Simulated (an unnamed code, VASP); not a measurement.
# SnSeS (1T-SnSSe bilayer, AA): VASP beside the unnamed code, part 2 of 2

Wanted: the spread between two codes on one cell, functional and k mesh. Of the first pair: The structure shown is the start of the unnamed-code relaxation below; VASP solves that cell, so the two are compared at the walk's first step.

VASP 6.6.1 and the unnamed code.

So far: The starting structure; the unnamed code: relaxation, PBE with D3(BJ).

## (3) VASP: single point, PBE with D3(BJ), start cell, pair 1

Level of this step: PBE with D3(BJ); plane waves and PAW (Se, Sn_d, S) (VASP).

The same cell, functional, mesh and smearing now go to VASP, with its own data sets.

Lines of VASP's logs that name or quote its potential files are left out.

INCAR reads:

```
SYSTEM = SnSeS
PREC = Accurate
ENCUT = 400
EDIFF = 1E-06
NELM = 120
ISMEAR = -1
SIGMA = 0.05
LREAL = .FALSE.
ALGO = Normal
GGA = PE
IVDW = 12
NBANDS = 32
LORBIT = 11
LWAVE = .FALSE.
LCHARG = .FALSE.
ISIF = 2
LDIPOL = .TRUE.
IDIPOL = 3
DIPOL = 0.5 0.5 0.501
LVHAR = .TRUE.
LASPH = .TRUE.
GGA_COMPAT = .FALSE.
EFERMI = MIDGAP
NELMDL = -8
KPAR = 2
```

POSCAR reads:

```
SnSeS
1.0
    3.7850000000      0.0000000000      0.0000000000
   -1.8925000000      3.2779060000      0.0000000000
    0.0000000000      0.0000000000     45.2457420000
Se Sn S
2 2 2
Direct
    0.6666666158      0.3333332316      0.4210340942
    0.6666666158      0.3333332316      0.5337048291
    0.0000000000      0.0000000000      0.4465269682
    0.0000000000      0.0000000000      0.5591977031
    0.3333333842      0.6666667684      0.4662951709
    0.3333333842      0.6666667684      0.5789659058
```

KPOINTS reads:

```
Automatic mesh
0
Gamma
12 12 1
0 0 0
```

Potentials, in the order of the species: Se, Sn_d and S (PBE family, release 64).

Launch:

```sh
$ mpirun -np 2 vasp_std
```

Numbers of over 12 decimals in the logs are rounded to 6 here.

The log of the run:

```text
[banner, memory and clock lines left out]
running    2 mpi-ranks, on    1 nodes
 distrk:  each k-point on    1 cores,    2 groups
 distr:  one band on    1 cores,    1 groups

 POSCAR found type information on POSCAR SeSnS
 POSCAR found :  3 types and       6 ions
 LDA part: xc-table for (Slater+PW92), standard interpolation
 POSCAR, INCAR and KPOINTS ok, starting setup
 FFT: planning ... GRIDC
 FFT: planning ... GRID_SOFT
 FFT: planning ... GRID
 WAVECAR not read
 entering main loop
       N       E                     dE             d eps       ncg     rms          rms(c)
DAV:   1     0.402995396016E+03    0.40300E+03   -0.19881E+04  1552   0.108E+03
DAV:   2     0.336880327854E+02   -0.36931E+03   -0.36244E+03  1608   0.264E+02
DAV:   3    -0.185981728654E+02   -0.52286E+02   -0.51505E+02  1448   0.124E+02
DAV:   4    -0.207256848374E+02   -0.21275E+01   -0.21180E+01  1568   0.287E+01
DAV:   5    -0.207934827395E+02   -0.67798E-01   -0.67763E-01  1728   0.474E+00
DAV:   6    -0.207955630316E+02   -0.20803E-02   -0.20802E-02  1840   0.810E-01
DAV:   7    -0.207956185071E+02   -0.55475E-04   -0.55474E-04  1888   0.109E-01
DAV:   8    -0.207956192026E+02   -0.69551E-06   -0.69566E-06  1592   0.145E-02    0.158E+01
DAV:   9    -0.196275057354E+02    0.11681E+01   -0.20040E+00  1712   0.145E+01    0.101E+01
DAV:  10    -0.195310324110E+02    0.96473E-01   -0.16874E+00  1864   0.817E+00    0.185E+00
DAV:  11    -0.194796038321E+02    0.51429E-01   -0.38716E-01  1600   0.600E+00    0.882E-01
DAV:  12    -0.194807983135E+02   -0.11945E-02   -0.18589E-02  1712   0.114E+00    0.391E-01
DAV:  13    -0.194805726908E+02    0.22562E-03   -0.17211E-03  1896   0.343E-01    0.324E-01
DAV:  14    -0.194807077781E+02   -0.13509E-03   -0.52877E-04  1528   0.137E-01    0.142E-01
[...]
DAV:  20    -0.194809340120E+02   -0.71760E-04   -0.56271E-06  1184   0.934E-03    0.674E-03
DAV:  21    -0.194809597085E+02   -0.25696E-04   -0.11156E-06  1096   0.540E-03    0.323E-03
DAV:  22    -0.194809844754E+02   -0.24767E-04   -0.14477E-06  1136   0.416E-03    0.806E-03
DAV:  23    -0.194809915992E+02   -0.71237E-05   -0.51335E-07  1048   0.316E-03    0.130E-03
DAV:  24    -0.194809945215E+02   -0.29224E-05   -0.11968E-07  1064   0.194E-03    0.568E-04
DAV:  26    -0.194810019827E+02   -0.19238E-05   -0.21543E-08  1048   0.683E-04    0.276E-04
DAV:  27    -0.194810047031E+02   -0.27204E-05   -0.34234E-08   992   0.628E-04    0.690E-04
DAV:  28    -0.194810054044E+02   -0.70131E-06   -0.16871E-08  1016   0.463E-04
   1 F= -.21413749E+02 E0= -.21413747E+02  d E =-.373211E-05
```

OUTCAR, selected parts (step 3):

```text
ion  position               nearest neighbor table
   1  0.667  0.333  0.421-   3 2.47   3 2.47   3 2.47
   2  0.667  0.333  0.534-   4 2.47   4 2.47   4 2.47
   3  0.000  0.000  0.447-   5 2.36   5 2.36   5 2.36   1 2.47   1 2.47   1 2.47
   4  0.000  0.000  0.559-   6 2.36   6 2.36   6 2.36   2 2.47   2 2.47   2 2.47
   5  0.333  0.667  0.466-   3 2.36   3 2.36   3 2.36
   6  0.333  0.667  0.579-   4 2.36   4 2.36   4 2.36

  LATTYP: Found a hexagonal cell.
 ALAT       =     3.7850000000
 C/A-ratio  =    11.9539608983

 Subroutine GETGRP returns: Found  6 space group operations
 (whereof  6 operations were pure point group operations)

The static configuration has the point symmetry C_3v.

 Found     19 irreducible k-points:

   k-points           NKPTS =     19   k-points in BZ     NKDIM =     19   number of bands    NBANDS=     32

   dimension x,y,z NGX =    28 NGY =   28 NGZ =  300
   dimension x,y,z NGXF=    56 NGYF=   56 NGZF=  600

   ENCUT  =  400.0 eV  29.40 Ry    5.42 a.u.   6.17  6.17 73.78*2*pi/ulx,y,z

   NELECT =      52.0000    total number of electrons

 k-points in reciprocal lattice and weights: Automatic mesh
   0.00000000  0.00000000  0.00000000       0.007
   0.08333333  0.00000000  0.00000000       0.042
   0.16666667  0.00000000  0.00000000       0.042
   0.25000000  0.00000000  0.00000000       0.042
   0.33333333  0.00000000  0.00000000       0.042
   0.41666667  0.00000000  0.00000000       0.042
   0.50000000  0.00000000  0.00000000       0.021
   0.08333333  0.08333333  0.00000000       0.042
   0.16666667  0.08333333  0.00000000       0.083
[...]
0.33333333  0.25000000  0.00000000       0.083
   0.33333333  0.33333333  0.00000000       0.014

 dipolmoment           0.000000      0.000000     -0.020846 electrons x Angstroem

 average (electrostatic) potential at core
       1 -60.5714       2 -60.7130       3-110.1054       4-110.2385       5 -94.1520
       6 -94.2780

 E-fermi :  -2.4362

 k-point     1 :       0.0000    0.0000    0.0000
  band No.  band energies     occupation
    ...
     22      -4.8041      2.00000
     23      -4.6431      2.00000
     24      -4.6431      2.00000
     25      -4.5725      2.00000
     26      -3.8044      2.00000
     27      -2.0194      0.00048
     28      -1.6944      0.00000
     29      -0.2087      0.00000
     30      -0.0484      0.00000
     31       1.0753      0.00000
    ...

 k-point     2 :       0.0833    0.0000    0.0000
  band No.  band energies     occupation
    ...
     22      -4.8838      2.00000
     23      -4.5135      2.00000
     24      -4.3583      2.00000
     25      -4.0381      2.00000
     26      -3.4250      2.00000
     27      -1.5005      0.00000
     28      -1.3214      0.00000
     29      -0.0331      0.00000
     30       0.1108      0.00000
     31       1.0609      0.00000
    ...

 k-point     3 :       0.1667    0.0000    0.0000
  band No.  band energies     occupation
    ...
     22      -5.0874      2.00000
     23      -4.1264      2.00000
     24      -3.9582      2.00000
     25      -3.7118      2.00000
     26      -3.0964      2.00000
     27      -0.9411      0.00000
     28      -0.7810      0.00000
     29       0.2046      0.00000
     30       0.4256      0.00000
     31       1.5509      0.00000
    ...

 Edisp (eV)   -1.93274

  Total      28.23380    28.23379    20.84278    -0.00000    -0.00000     0.00000
  in kB      80.58232    80.58231    59.48754    -0.00000    -0.00000     0.00000
  external pressure =       73.55 kB  Pullay stress =        0.00 kB

  energy-cutoff  :      400.00
  volume of cell :      561.36
      direct lattice vectors                 reciprocal lattice vectors
     3.785000000  0.000000000  0.000000000     0.264200793  0.152536406  0.000000000
    -1.892500000  3.277906000  0.000000000     0.000000000  0.305072812  0.000000000
     0.000000000  0.000000000 45.245742000     0.000000000  0.000000000  0.022101527

 POSITION                                       TOTAL-FORCE (eV/Angst)
 -----------------------------------------------------------------------------------
      1.89250      1.09263     19.05000         0.000000     -0.000000     -5.170360
      1.89250      1.09263     24.14787         0.000000      0.000000     -5.157636
      0.00000      0.00000     20.20344         0.000000     -0.000000      0.143679
      0.00000      0.00000     25.30132         0.000000     -0.000000      0.051201
      0.00000      2.18527     21.09787        -0.000000     -0.000000      5.041550
      0.00000      2.18527     26.19574         0.000000      0.000000      5.091565
 -----------------------------------------------------------------------------------
    total drift:                               -0.000000     -0.000098      0.000670

  FREE ENERGIE OF THE ION-ELECTRON SYSTEM (eV)
  ---------------------------------------------------
  free  energy   TOTEN  =       -21.4137487613 eV

  energy  without entropy=      -21.4137450292  energy(sigma->0) =      -21.41374690

 vacuum level on the upper side and lower side of the slab         2.566         2.870

 total charge
# of ion       s       p       d       tot
------------------------------------------
    1        1.478   2.510   0.052   4.040
    2        1.480   2.511   0.053   4.044
    3        1.035   1.328  10.297  12.660
    4        1.035   1.329  10.297  12.661
    5        1.360   2.500   0.000   3.860
    6        1.359   2.500   0.000   3.860
--------------------------------------------------
tot          7.746  12.678  20.700  41.124

[... 3 further parts left out ...]
```

## (4) Side by side

Known differences besides the potentials themselves: the unnamed code cuts the interaction across the vacuum, VASP repeats the sheet with a dipole correction (LDIPOL); the data sets hold 72 valence electrons in the unnamed code (on its default PAW (the set named soft_2) files) and 52 in VASP; the cutoff is 420 eV in the unnamed code and 400 eV in VASP. Total energies have different zeros and are not compared.

Forces (eV/Å; atoms numbered as in POSCAR):

```csv
atom,"unnamed code x, y, z","VASP x, y, z"
Se1,"0.000, 0.000, -5.153","0.000, 0.000, -5.170"
Se2,"0.000, 0.000, -5.140","0.000, 0.000, -5.158"
Sn3,"0.000, 0.000, 0.122","0.000, 0.000, 0.144"
Sn4,"0.000, 0.000, 0.028","0.000, 0.000, 0.051"
S5,"0.000, 0.000, 5.046","0.000, 0.000, 5.042"
S6,"0.000, 0.000, 5.096","0.000, 0.000, 5.092"
```

The forces differ by 9.6 meV/Å r.m.s., which is 0.4 % of the r.m.s. force of 2.412 eV/Å (both taken over all components). Where the cell holds vacuum, a pressure given here is an average over it and none of the material.

## (5) the unnamed code: relaxation, PBE with D3(BJ)

This run makes the geometry at which the two programs are then compared.

The structure compared here is the end of the unnamed-code relaxation.

This is the run of step 2 again, met here at its other cell.

## (6) VASP: single point, PBE with D3(BJ), relaxed cell, pair 2

The same cell, functional, mesh and smearing now go to VASP, with its own data sets.

INCAR is that of step 3.

POSCAR reads:

```
SnSeS
1.0
    3.7496647200      0.0000000000      0.0000000000
   -1.8748323600      3.2473049032      0.0000000000
    0.0000000000      0.0000000000     45.2457420390
Se Sn S
2 2 2
Direct
    0.6666666667      0.3333333333      0.4010497841
    0.6666666667      0.3333333333      0.5316647232
    0.0000000000      0.0000000000      0.4368109598
    0.0000000000      0.0000000000      0.5673929714
    0.3333333333      0.6666666667      0.4691144954
    0.3333333333      0.6666666667      0.5996917292
```

KPOINTS is that of step 3.

Launch:

```sh
$ mpirun -np 2 vasp_std
```

The log of the run:

```text
[... set-up lines as in an earlier step ...]
 entering main loop
       N       E                     dE             d eps       ncg     rms          rms(c)
DAV:   1     0.383226141749E+03    0.38323E+03   -0.19544E+04  1536   0.108E+03
DAV:   2     0.246807918598E+02   -0.35855E+03   -0.35273E+03  1632   0.263E+02
DAV:   3    -0.236727235756E+02   -0.48354E+02   -0.47954E+02  1472   0.118E+02
DAV:   4    -0.256515899512E+02   -0.19789E+01   -0.19725E+01  1600   0.279E+01
[...]
DAV:  26    -0.249265941842E+02   -0.32463E-05   -0.34526E-08   960   0.705E-04    0.336E-04
DAV:  27    -0.249265952940E+02   -0.11098E-05   -0.15846E-08   952   0.489E-04    0.138E-04
DAV:  28    -0.249265962014E+02   -0.90737E-06   -0.11789E-08   960   0.357E-04
   1 F= -.26681300E+02 E0= -.26681288E+02  d E =-.247115E-04
```

OUTCAR, selected parts (step 6):

```text
 Edisp (eV)   -1.75470

  Total      -0.03167    -0.03167    -0.01567     0.00000     0.00000     0.00000
  in kB      -0.09211    -0.09211    -0.04557     0.00000     0.00000     0.00000
  external pressure =       -0.08 kB  Pullay stress =        0.00 kB

 POSITION                                       TOTAL-FORCE (eV/Angst)
 -----------------------------------------------------------------------------------
      1.87483      1.08243     18.14580         0.000000     -0.000000     -0.010807
      1.87483      1.08243     24.05556        -0.000000      0.000000     -0.009598
      0.00000      0.00000     19.76384         0.000000     -0.000000      0.011136
      0.00000      0.00000     25.67212        -0.000000     -0.000000      0.012689
     -0.00000      2.16487     21.22543         0.000000      0.000000     -0.003021
     -0.00000      2.16487     27.13350        -0.000000     -0.000000     -0.000400
 -----------------------------------------------------------------------------------
    total drift:                               -0.000001     -0.000001     -0.000333

  FREE ENERGIE OF THE ION-ELECTRON SYSTEM (eV)
  ---------------------------------------------------
  free  energy   TOTEN  =       -26.6813004896 eV

  energy  without entropy=      -26.6812757781  energy(sigma->0) =      -26.68128813

[... 1 part as in an earlier step ...]

[... 2 further parts left out ...]
[key lines of the parts left out:]
E-fermi :  -2.8681
```

## (7) Comparison

What differs besides the data sets and the points named for the pairs above, as far as they apply: the data sets hold 72 valence electrons in the unnamed code (on its default PAW (the set named soft_2) files) and 52 in VASP. Total energies have different zeros and are not compared.

Both answers:

```csv
quantity,unnamed code,VASP,difference
gap on the k mesh (eV),0.806,0.812,-0.006
```

The largest component of a force difference here is 13 meV/Å. A gap on the mesh is an upper bound, since the band edges may lie between its points. Where the cell holds vacuum, a pressure given here is an average over it and none of the material.

## (8) Summary of results

| Property | Result |
| --- | --- |
| r.m.s. force difference (single point, PBE with D3(BJ), start cell, pair 1) | 0.40 % of the r.m.s. force |
| difference in gap on the k mesh (single point, PBE with D3(BJ), relaxed cell, pair 2) | -0.0060 eV |

**Reading.** The r.m.s. force difference is 0.40 % of the r.m.s. force (single point, PBE with D3(BJ), start cell, pair 1), within the 3 % picked in this series as the mark of a large difference. The data sets hold unlike numbers of valence electrons (72 in the unnamed code and 52 in VASP), so part of the differences may come from the potentials. Such differences can come from data sets, numerical settings and the points named under the comparisons, not from the functional's error against experiment.

[Lines on the potential files, build, host, timing and source positions are cut from VASP's logs without a mark.]

[Logs are printed without paths, hosts, clocks, repeated set-up lines and the standing remarks that a program may print on its own settings, such as how far it seeks lower states.]

[Hosts, paths, dates, database ids (printed as entryN), source tags and the programs' standing remarks are cut or masked in the printed files.]

[VASP runs that did not converge can be left out without a line of their own.]
